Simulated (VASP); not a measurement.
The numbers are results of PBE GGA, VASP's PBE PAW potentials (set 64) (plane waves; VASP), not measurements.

VASP input:

### INCAR
```
# general
SYSTEM =Li atom
PREC   =Normal
ENCUT  =520
LREAL  =F
LASPH  =T
ISYM   =0

# electronic loop
EDIFF  =1E-6
NELM   =100
ALGO   =Normal

# smearing
ISMEAR =0
SIGMA  =0.01

# functional
GGA    =PE

# spin
ISPIN  =2
MAGMOM =1
NUPDOWN=1

# output
LWAVE  =T
LCHARG =F
LORBIT =10
```

KPOINTS:
```
Automatic mesh
0
Gamma
1 1 1
0 0 0
```

POSCAR:
```
Li atom
1
   12.0000000000     0.0000000000     0.0000000000
    0.0000000000    12.5000000000     0.0000000000
    0.0000000000     0.0000000000    13.0000000000
Li
1
Direct
  0.0000000000   0.0000000000   0.0000000000
```

POTCAR, in this order: Li_sv (PBE.64 set). Program: vasp_gam.

What VASP printed:

### OSZICAR
```
       N       E                     dE             d eps       ncg     rms          rms(c)
DAV:   1     0.563194843904E+01    0.56319E+01   -0.79691E+02    24   0.279E+02
DAV:   2     0.143571853175E+01   -0.41962E+01   -0.41962E+01    48   0.512E+01
DAV:   3     0.695475379171E+00   -0.74024E+00   -0.74024E+00    36   0.161E+01
DAV:   4     0.624389196406E+00   -0.71086E-01   -0.71086E-01    24   0.720E+00
DAV:   5     0.615525566594E+00   -0.88636E-02   -0.88636E-02    36   0.216E+00    0.806E+00
DAV:   6     0.267753664821E+01    0.20620E+01   -0.19230E+00    30   0.875E+00    0.348E+00
DAV:   7     0.517336233931E+00   -0.21602E+01   -0.71278E-01    30   0.604E+00    0.143E-01
DAV:   8     0.120125864596E-01   -0.50532E+00   -0.31294E-02    42   0.143E+00    0.973E-02
DAV:   9    -0.465612719099E-01   -0.58574E-01   -0.18790E-03    30   0.226E-01    0.502E-02
DAV:  10    -0.182811055181E+00   -0.13625E+00   -0.47384E-03    24   0.353E-01    0.301E-02
DAV:  11    -0.289869363650E+00   -0.10706E+00   -0.10793E-02    30   0.579E-01    0.282E-02
DAV:  12    -0.295864969776E+00   -0.59956E-02   -0.39607E-04    42   0.159E-01    0.125E-02
DAV:  13    -0.296298320846E+00   -0.43335E-03   -0.54453E-05    30   0.665E-02    0.555E-03
DAV:  14    -0.296030739071E+00    0.26758E-03   -0.68810E-05    36   0.724E-02    0.386E-03
DAV:  15    -0.296468409883E+00   -0.43767E-03   -0.28487E-05    24   0.467E-02    0.264E-03
DAV:  16    -0.297512653326E+00   -0.10442E-02   -0.36422E-05    24   0.467E-02    0.215E-03
DAV:  17    -0.297828352105E+00   -0.31570E-03   -0.21460E-05    24   0.385E-02    0.201E-03
DAV:  18    -0.299025899351E+00   -0.11975E-02   -0.12174E-05    24   0.343E-02    0.825E-04
DAV:  19    -0.300183468219E+00   -0.11576E-02   -0.66539E-05    36   0.577E-02    0.886E-04
DAV:  20    -0.300139169349E+00    0.44299E-04   -0.55564E-06    30   0.168E-02    0.470E-04
DAV:  21    -0.300248374297E+00   -0.10920E-03   -0.10338E-06    36   0.702E-03    0.482E-04
DAV:  22    -0.300324062247E+00   -0.75688E-04   -0.28559E-06    24   0.165E-02    0.250E-04
DAV:  23    -0.300328852104E+00   -0.47899E-05   -0.47702E-07    24   0.691E-03    0.159E-04
DAV:  24    -0.300334513381E+00   -0.56613E-05   -0.21038E-06    30   0.142E-02    0.244E-04
DAV:  25    -0.300343436404E+00   -0.89230E-05   -0.72805E-07    30   0.877E-03    0.188E-04
DAV:  26    -0.300339497269E+00    0.39391E-05   -0.27903E-07    24   0.392E-03    0.146E-04
DAV:  27    -0.300339643706E+00   -0.14644E-06   -0.99590E-08    30   0.295E-03
   1 F= -.30033964E+00 E0= -.30033964E+00  d E =-.275281E-34  mag=     1.0000
```

OUTCAR:
```
------------------------ aborting loop because EDIFF is reached ----------------------------------------
  FORCE on cell =-STRESS in cart. coord.  units (eV):
  Direction    XX          YY          ZZ          XY          YZ          ZX
  --------------------------------------------------------------------------------------
  Total       -0.0272859     -0.0179896     -0.0224848     -0.0000006     -0.0000005      0.0000000
  in kB       -0.0224189     -0.0147808     -0.0184742     -0.0000005     -0.0000004      0.0000000
  external PRESSURE =      -0.0185580 kB  Pullay stress =       0.0000000 kB
  volume of cell :     1950.00
      direct lattice vectors                 reciprocal lattice vectors
    12.000000000  0.000000000  0.000000000     0.083333333  0.000000000  0.000000000
     0.000000000 12.500000000  0.000000000     0.000000000  0.080000000  0.000000000
     0.000000000  0.000000000 13.000000000     0.000000000  0.000000000  0.076923077
 POSITION                                       TOTAL-FORCE (eV/Angst)
 -----------------------------------------------------------------------------------
      0.00000      0.00000      0.00000         0.000032     -0.000006      0.000006
 -----------------------------------------------------------------------------------
    total drift:                                0.000032     -0.000006      0.000006
  FREE ENERGIE OF THE ION-ELECTRON SYSTEM (eV)
  ---------------------------------------------------
  free  energy   TOTEN  =        -0.3003396437 eV

  energy  without entropy=       -0.3003396437  energy(sigma->0) =       -0.30033964

 total charge

# of ion       s       p       d       tot
------------------------------------------
    1        2.037   0.000   0.000   2.037

 magnetization (x)

# of ion       s       p       d       tot
------------------------------------------
    1        0.057  -0.000   0.000   0.057
```
(Selected blocks of OUTCAR.)

The atom is in its ground state, the 1s² 2s¹ doublet.

The cell is a free atom in a box.
